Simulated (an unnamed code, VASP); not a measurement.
# Cross-check of H24C176N (C(110) slab, H on the bottom face, stepped) between VASP and the unnamed code, part 2 of 2

Wanted: the spread between two codes on one cell, functional and k mesh. Of the first pair: The structure shown is the start of the unnamed-code relaxation below; VASP solves that cell, so the two are compared at the walk's first step.

VASP 6.6.1 and the unnamed code.

So far. Step 4 (Differences): The forces differ by 11 meV/Å r.m.s., which is 2.1 % of the r.m.s. force of 0.515 eV/Å (both taken over all components). Where the cell holds vacuum, a pressure given here is an average over it and none of the material.

**5. The unnamed code: relaxation, PBE with D3(BJ)**

This run makes the geometry at which the two programs are then compared.

The structure compared here is the end of the unnamed-code relaxation.

This is the run of step 2 again, met here at its other cell.

**6. VASP: single point, PBE with D3(BJ), relaxed atoms in a fixed cell, pair 2**

The same cell, functional, mesh and smearing now go to VASP, with its own data sets.

INCAR

```
SYSTEM = H24C176N
PREC = Accurate
ENCUT = 520
EDIFF = 1E-06
NELM = 120
ISMEAR = -1
SIGMA = 0.05
LREAL = Auto
ALGO = Normal
GGA = PE
IVDW = 12
NBANDS = 507
LORBIT = 11
LWAVE = .FALSE.
LCHARG = .FALSE.
ISIF = 2
LASPH = .TRUE.
GGA_COMPAT = .FALSE.
```

POSCAR

```
H24C176N
1.0
   10.0890000000      0.0000000000      0.0000000000
    0.0000000000     10.7010000000      0.0000000000
    0.0000000000      0.0000000000     19.7178600000
C N H
176 1 24
Direct
    0.8719600000      0.1709100000      0.2994300000
    0.0006600000      0.0815200000      0.2984500000
[... 35 atom lines left out ...]
    0.8744900000      0.5841800000      0.4904500000
[... 3 atom lines left out ...]
    0.8782700000      0.5830800000      0.6216900000
[... 7 atom lines left out ...]
    0.5005300000      0.0841200000      0.4258400000
    0.5007600000      0.0003500000      0.4899400000
[... 2 atom lines left out ...]
    0.5015600000      0.0840000000      0.5540800000
    0.4975600000      0.0014700000      0.6186000000
[... 24 atom lines left out ...]
    0.8747300000      0.8348500000      0.4261200000
[... 2 atom lines left out ...]
    0.8744600000      0.9179400000      0.4907000000
    0.8735500000      0.8340300000      0.5550600000
    0.9989300000      0.7523200000      0.5531100000
[... 1 atom line left out ...]
    0.8783200000      0.9150800000      0.6233600000
    0.8789700000      0.8153000000      0.6808400000
[... 6 atom lines left out ...]
    0.7487900000      0.0844700000      0.4265000000
    0.7495700000      0.9994800000      0.4914200000
[... 1 atom line left out ...]
    0.6250200000      0.1657100000      0.5555400000
    0.7490600000      0.0812600000      0.5567300000
    0.7503000000      0.9917700000      0.6264500000
[... 2 atom lines left out ...]
    0.7507800000      0.0929700000      0.6797900000
[... 7 atom lines left out ...]
    0.3753400000      0.5855200000      0.4882200000
[... 3 atom lines left out ...]
    0.3740700000      0.5905900000      0.6132400000
[... 12 atom lines left out ...]
    0.2506200000      0.7545800000      0.5506500000
[... 13 atom lines left out ...]
    0.6256800000      0.5834400000      0.4903300000
    0.6251000000      0.4996100000      0.5550500000
[... 2 atom lines left out ...]
    0.6211000000      0.5826900000      0.6224700000
[... 6 atom lines left out ...]
    0.3755100000      0.8346500000      0.4249800000
    0.5005700000      0.7506800000      0.4251200000
    0.5005800000      0.6671700000      0.4887700000
    0.3754600000      0.9189800000      0.4882100000
    0.3760400000      0.8371600000      0.5513900000
    0.5017300000      0.7515000000      0.5519500000
    0.4983300000      0.6700300000      0.6167400000
    0.3742700000      0.9226500000      0.6139900000
    0.3779000000      0.8475400000      0.6802000000
    0.4867300000      0.7482400000      0.6815000000
[... 4 atom lines left out ...]
    0.6237200000      0.9177100000      0.3617700000
    0.6253900000      0.8334300000      0.4250400000
    0.7506100000      0.7507400000      0.4254200000
    0.7501700000      0.6662500000      0.4899600000
    0.6256300000      0.9154000000      0.4892400000
    0.7488500000      0.7492200000      0.5541400000
    0.7489100000      0.6597100000      0.6237800000
    0.6210300000      0.9216000000      0.6348700000
    0.6215000000      0.8195100000      0.6814200000
    0.7511900000      0.7575900000      0.6783300000
    0.6256700000      0.8280500000      0.5490700000
[... 23 atom lines left out ...]
    0.7495700000      0.6925000000      0.2547800000
```

KPOINTS

```
Automatic mesh
0
Gamma
1 1 1
0 0 0
```

The projector-augmented-wave data sets are C, N and H (PBE family, release 64).

On the command line:

```bash
export OMP_NUM_THREADS=3
mpirun -np 1 vasp_gam
```

The program printed:

```text
[... set-up lines as in an earlier step ...]
 entering main loop
       N       E                     dE             d eps       ncg     rms          rms(c)
DAV:   1     0.675185394458E+04    0.67519E+04   -0.40275E+05  1038   0.139E+03
DAV:   2    -0.952133252688E+03   -0.77040E+04   -0.73165E+04  1393   0.343E+02
DAV:   3    -0.169674922956E+04   -0.74462E+03   -0.73384E+03  1300   0.108E+02
DAV:   4    -0.172234058133E+04   -0.25591E+02   -0.25471E+02  1348   0.214E+01
[...]
DAV:  29    -0.165056327576E+04   -0.37907E-05   -0.31627E-07   836   0.717E-04    0.393E-04
DAV:  30    -0.165056327870E+04   -0.29376E-05   -0.20457E-07   852   0.448E-04    0.324E-04
DAV:  31    -0.165056327945E+04   -0.75725E-06   -0.47383E-08   844   0.301E-04
   1 F= -.16804081E+04 E0= -.16803659E+04  d E =-.845688E-01
```

Parts of OUTCAR (step 6):

```text
  FREE ENERGIE OF THE ION-ELECTRON SYSTEM (eV)
  ---------------------------------------------------
  free  energy   TOTEN  =     -1680.4081453926 eV

  energy  without entropy=    -1680.3235766287  energy(sigma->0) =    -1680.36586101
```

**7. Side by side**

Forces on 10 of the 201 atoms, those with the largest forces and the largest differences (eV/Å; atoms numbered as in POSCAR):

```
atom        unnamed x, y, z           VASP x, y, z
  C1   1.176, -3.843, 0.775   1.186, -3.854, 0.757
  C2   -0.520, 3.262, 0.983   -0.530, 3.265, 0.978
 C60   -2.251, 1.330, 0.502   -2.273, 1.337, 0.499
 C74   0.004, 0.006, -0.003    0.002, 0.007, 0.049
 C76  1.291, -1.060, -1.934  1.302, -1.064, -1.932
 C91   -0.503, 3.415, 1.337   -0.499, 3.406, 1.331
C118  -0.010, -0.007, 0.006   0.034, -0.001, 0.035
C134  -0.006, -0.003, 0.000  -0.061, -0.002, 0.018
C150   -0.853, 2.317, 0.629   -0.869, 2.313, 0.620
C165   -0.749, 2.428, 1.531   -0.761, 2.428, 1.509
```

The forces differ by 11 meV/Å r.m.s., which is 2.3 % of the r.m.s. force of 0.499 eV/Å (both taken over all components). Where the cell holds vacuum, a pressure given here is an average over it and none of the material.

**8. Outcome**

| Property | Result |
| --- | --- |
| r.m.s. force difference (single point, PBE with D3(BJ), start cell, pair 1) | 2.1 % of the r.m.s. force |
| r.m.s. force difference (single point, PBE with D3(BJ), relaxed atoms in a fixed cell, pair 2) | 2.3 % of the r.m.s. force |

The r.m.s. force difference is 2.3 % of the r.m.s. force (single point, PBE with D3(BJ), relaxed atoms in a fixed cell, pair 2), within the 3 % picked in this series as the mark of a large difference. Such differences can come from data sets, numerical settings and the points named under the comparisons, not from the functional's error against experiment.

[Lines on the potential files, build, host, timing and source positions are cut from VASP's logs without a mark.]

[Logs are printed without paths, hosts, clocks, repeated set-up lines and the standing remarks that a program may print on its own settings, such as how far it seeks lower states.]

[Hosts, paths, dates, database ids (printed as entryN), source tags and the programs' standing remarks are cut or masked in the printed files.]

[VASP runs that did not converge can be left out without a line of their own.]
